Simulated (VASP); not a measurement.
Method: PBE GGA, VASP's PBE PAW potentials (set 64) (plane waves; VASP).

VASP ran on this input.

INCAR:
```
! general
SYSTEM  =  K
PREC    =  Accurate
ENCUT   =  400
LREAL   =  F
LASPH   =  T

! electronic loop
EDIFF   =  1E-6
NELM    =  100
ALGO    =  Damped

! smearing
ISMEAR  =  1
SIGMA   =  0.1

! functional
GGA     =  PE

! ions
ISIF    =  2

! output
LWAVE   =  F
LCHARG  =  F
```

File POSCAR:
```
K
5.4257480
 -0.5000000000   0.4919106085   0.4719950134
  0.5000000000  -0.4919106085   0.4719950134
  0.5000000000   0.4919106085  -0.4719950134
K
1
Direct
  0.0000000000   0.0000000000   0.0000000000
```

File KPOINTS:
```
Automatic mesh
0
G
  9 9 9
0 0 0
```

POTCAR, in this order: K_sv (PBE.64 set). Program: vasp_std.

What VASP printed:

### OUTCAR
```
 ion  position               nearest neighbor table
   1  0.000  0.000  0.000-
  LATTYP: Found a body centered orthorhombic cell.
 ALAT       =     5.1218520000
 B/A-ratio  =     1.0421945031
 C/A-ratio  =     1.0593332256
 Subroutine PRICEL returns:
 Original cell was already a primitive cell.
 Subroutine GETGRP returns: Found  8 space group operations
The static configuration has the point symmetry D_2h.
The dynamic configuration has the point symmetry D_2h.
 Subroutine INISYM returns: Found  8 space group operations
 Subroutine IBZKPT returns following result:
 Found    125 irreducible k-points:

 Following reciprocal coordinates:
            Coordinates               Weight
  0.000000  0.000000  0.000000      1.000000
  0.111111  0.000000 -0.000000      4.000000
  0.222222  0.000000  0.000000      4.000000
  0.333333  0.000000  0.000000      4.000000
  0.444444  0.000000  0.000000      4.000000
  0.000000  0.111111  0.000000      4.000000
  0.111111  0.111111  0.000000      8.000000
  0.222222  0.111111 -0.000000      8.000000
  0.333333  0.111111 -0.000000      8.000000
  0.444444  0.111111  0.000000      8.000000
 -0.444444  0.111111  0.000000      8.000000
 -0.333333  0.111111  0.000000      8.000000
 -0.222222  0.111111  0.000000      8.000000
 -0.111111  0.111111  0.000000      4.000000
 -0.000000  0.222222  0.000000      4.000000
  0.111111  0.222222  0.000000      8.000000
  0.222222  0.222222  0.000000      8.000000
  0.333333  0.222222  0.000000      8.000000
  0.444444  0.222222 -0.000000      8.000000
 -0.444444  0.222222  0.000000      8.000000
 -0.333333  0.222222  0.000000      8.000000
 -0.222222  0.222222  0.000000      4.000000
 -0.111111  0.222222  0.000000      8.000000
...
```

### OSZICAR
```
       N       E                     dE             d eps       ncg     rms           ort
DAV:   1     0.903826768783E+02    0.90383E+02   -0.30639E+03  1000   0.773E+02
DAV:   2     0.571659544723E+01   -0.84666E+02   -0.82435E+02  1000   0.266E+02
DAV:   3    -0.588787586245E+00   -0.63054E+01   -0.62979E+01  1000   0.836E+01
DAV:   4    -0.100601411861E+01   -0.41723E+00   -0.41644E+00  1000   0.214E+01
DAV:   5    -0.104194179598E+01   -0.35928E-01   -0.35855E-01  1000   0.567E+00
SDA:   6    -0.104085248046E+01    0.10893E-02   -0.10466E-01  1000   0.262E-01   0.000E+00
DMP:   7    -0.104626342852E+01   -0.54109E-02   -0.35968E-02  1000   0.870E-02   0.776E-03
DMP:   8    -0.104842359978E+01   -0.21602E-02   -0.12720E-02  1000   0.251E-02   0.177E-02
DMP:   9    -0.104909440210E+01   -0.67080E-03   -0.51862E-03  1000   0.124E-02   0.158E-03
DMP:  10    -0.104946390611E+01   -0.36950E-03   -0.37012E-03  1000   0.726E-03   0.523E-03
DMP:  11    -0.104974410794E+01   -0.28020E-03   -0.18623E-03  1000   0.292E-03   0.453E-03
DMP:  12    -0.104988483461E+01   -0.14073E-03   -0.90876E-04  1000   0.140E-03   0.229E-03
DMP:  13    -0.104995754716E+01   -0.72713E-04   -0.48342E-04  1000   0.698E-04   0.134E-03
DMP:  14    -0.104999754863E+01   -0.40001E-04   -0.25618E-04  1000   0.347E-04   0.767E-04
DMP:  15    -0.105001955405E+01   -0.22005E-04   -0.13826E-04  1000   0.180E-04   0.433E-04
DMP:  16    -0.105003185069E+01   -0.12297E-04   -0.79485E-05  1000   0.104E-04   0.249E-04
DMP:  17    -0.105003914218E+01   -0.72915E-05   -0.49460E-05  1000   0.649E-05   0.154E-04
DMP:  18    -0.105004379965E+01   -0.46575E-05   -0.32669E-05  1000   0.433E-05   0.101E-04
DMP:  19    -0.105004696663E+01   -0.31670E-05   -0.22500E-05  1000   0.300E-05   0.687E-05
DMP:  20    -0.105004919921E+01   -0.22326E-05   -0.15913E-05  1000   0.214E-05   0.483E-05
DMP:  21    -0.105005079717E+01   -0.15980E-05   -0.11457E-05  1000   0.154E-05   0.346E-05
DMP:  22    -0.105005195792E+01   -0.11607E-05   -0.83538E-06  1000   0.113E-05   0.251E-05
DMP:  23    -0.105005281865E+01   -0.86074E-06   -0.61707E-06  1000   0.836E-06   0.185E-05
   1 F= -.10500528E+01 E0= -.10501117E+01  d E =0.176506E-03
```

OUTCAR:
```
------------------------ aborting loop because EDIFF is reached ----------------------------------------
  FORCE on cell =-STRESS in cart. coord.  units (eV):
  Direction    XX          YY          ZZ          XY          YZ          ZX
  --------------------------------------------------------------------------------------
  Total       -0.0308762     -0.0083141     -0.0122685      0.0000000      0.0000000      0.0000000
  in kB       -0.6669642     -0.1795944     -0.2650150      0.0000000      0.0000000      0.0000000
  external PRESSURE =      -0.3705245 kB  Pullay stress =       0.0000000 kB
  volume of cell :       74.17
      direct lattice vectors                 reciprocal lattice vectors
    -2.712874000  2.668983000  2.560926000     0.000000000  0.187337274  0.195241877
     2.712874000 -2.668983000  2.560926000     0.184306385  0.000000000  0.195241877
     2.712874000  2.668983000 -2.560926000     0.184306385  0.187337274  0.000000000
 POSITION                                       TOTAL-FORCE (eV/Angst)
 -----------------------------------------------------------------------------------
      0.00000      0.00000      0.00000         0.000000      0.000000      0.000000
 -----------------------------------------------------------------------------------
    total drift:                               -0.000000     -0.000000      0.000000
  FREE ENERGIE OF THE ION-ELECTRON SYSTEM (eV)
  ---------------------------------------------------
  free  energy   TOTEN  =        -1.0500528187 eV

  energy  without entropy=       -1.0502293242  energy(sigma->0) =       -1.05011165
```
(Selected blocks of OUTCAR.)

The crystal is bcc K with its cell strained to orthorhombic symmetry (Immm). The cell was not relaxed at this level. The run is one of a series of settings (ALGO = Damped against the base run), some of them coarse on purpose.
